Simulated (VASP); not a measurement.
Output of a VASP run:

### OSZICAR
```
       N       E                     dE             d eps       ncg     rms          rms(c)
DAV:   1     0.378252107125E+02    0.37825E+02   -0.68051E+03   480   0.102E+03
DAV:   2    -0.138183457450E+02   -0.51644E+02   -0.48527E+02   592   0.190E+02
DAV:   3    -0.162818455936E+02   -0.24635E+01   -0.24420E+01   700   0.329E+01
DAV:   4    -0.163596717887E+02   -0.77826E-01   -0.77727E-01   644   0.610E+00
DAV:   5    -0.163625743627E+02   -0.29026E-02   -0.29024E-02   696   0.866E-01    0.281E+01
DAV:   6    -0.151771609014E+02    0.11854E+01   -0.28387E+00   552   0.933E+00    0.213E+01
DAV:   7    -0.151406630427E+02    0.36498E-01   -0.85502E-01   712   0.540E+00    0.833E+00
DAV:   8    -0.151305112068E+02    0.10152E-01   -0.15120E-01   552   0.237E+00    0.457E-01
DAV:   9    -0.151282826130E+02    0.22286E-02   -0.17415E-02   616   0.764E-01    0.224E-01
DAV:  10    -0.151281717959E+02    0.11082E-03   -0.95132E-04   600   0.270E-01    0.234E-01
DAV:  11    -0.151281942106E+02   -0.22415E-04   -0.12793E-04   676   0.970E-02    0.613E-02
DAV:  12    -0.151281916724E+02    0.25381E-05   -0.72758E-06   600   0.232E-02    0.286E-02
DAV:  13    -0.151281905357E+02    0.11367E-05   -0.28074E-06   512   0.153E-02    0.217E-03
DAV:  14    -0.151281905771E+02   -0.41373E-07   -0.14546E-07   340   0.318E-03
   1 F= -.15128191E+02 E0= -.15128010E+02  d E =-.540804E-03
```

OUTCAR:
```
------------------------ aborting loop because EDIFF is reached ----------------------------------------
  FORCE on cell =-STRESS in cart. coord.  units (eV):
  Direction    XX          YY          ZZ          XY          YZ          ZX
  --------------------------------------------------------------------------------------
  Total       -0.1754354     -0.1754354     -0.1754354      0.0000000      0.0000000     -0.0000000
  in kB       -6.1308335     -6.1308335     -6.1308335      0.0000000      0.0000000     -0.0000000
  external PRESSURE =      -6.1308335 kB  Pullay stress =       0.0000000 kB
  volume of cell :       45.85
      direct lattice vectors                 reciprocal lattice vectors
     0.000000000  2.840705000  2.840705000    -0.176012645  0.176012645  0.176012645
     2.840705000  0.000000000  2.840705000     0.176012645 -0.176012645  0.176012645
     2.840705000  2.840705000  0.000000000     0.176012645  0.176012645 -0.176012645
 POSITION                                       TOTAL-FORCE (eV/Angst)
 -----------------------------------------------------------------------------------
      0.00000      0.00000      0.00000        -0.000000     -0.000000      0.000000
      2.84070      2.84070      2.84070         0.000000      0.000000     -0.000000
 -----------------------------------------------------------------------------------
    total drift:                                0.000000      0.000000      0.000000
  FREE ENERGIE OF THE ION-ELECTRON SYSTEM (eV)
  ---------------------------------------------------
  free  energy   TOTEN  =       -15.1281905771 eV

  energy  without entropy=      -15.1276497731  energy(sigma->0) =      -15.12801031
```
(Selected blocks of OUTCAR.)

POSCAR:
```
YP
1
    0.0000000000     2.8407050000     2.8407050000
    2.8407050000     0.0000000000     2.8407050000
    2.8407050000     2.8407050000     0.0000000000
Y P
1 1
Direct
  0.0000000000   0.0000000000   0.0000000000
  0.5000000000   0.5000000000   0.5000000000
```

Problem. Reconstruct the remaining input files.

Solution. Several could match; the one computed here: the input of the run itself, PBE GGA, plane waves, VASP's PBE PAW potentials (set 64).

### INCAR
```
# general
SYSTEM  = YP
PREC    = Accurate
ENCUT   = 400
LREAL   = .FALSE.
LASPH   = .TRUE.

# electronic loop
EDIFF   = 1E-6
NELM    = 100
ALGO    = Normal
LMAXMIX = 4

# smearing
ISMEAR  = 1
SIGMA   = 0.1

# functional
GGA     = PE

# ions
ISIF    = 2

# output
LWAVE   = .FALSE.
LCHARG  = .FALSE.
```

**KPOINTS**
```
Regular mesh
0
G
7 7 7
0 0 0
```

POTCAR, in this order: Y_sv P (PBE.64 set). Program: vasp_std.

The structure comes from a computed database's YP entry (Fm-3m); how it stands against other phases isn't given here. The cell was not relaxed at this level. The run is one of a series of settings (KPOINTS 7×7×7 Γ-centred mesh against the base run), some of them coarse on purpose.
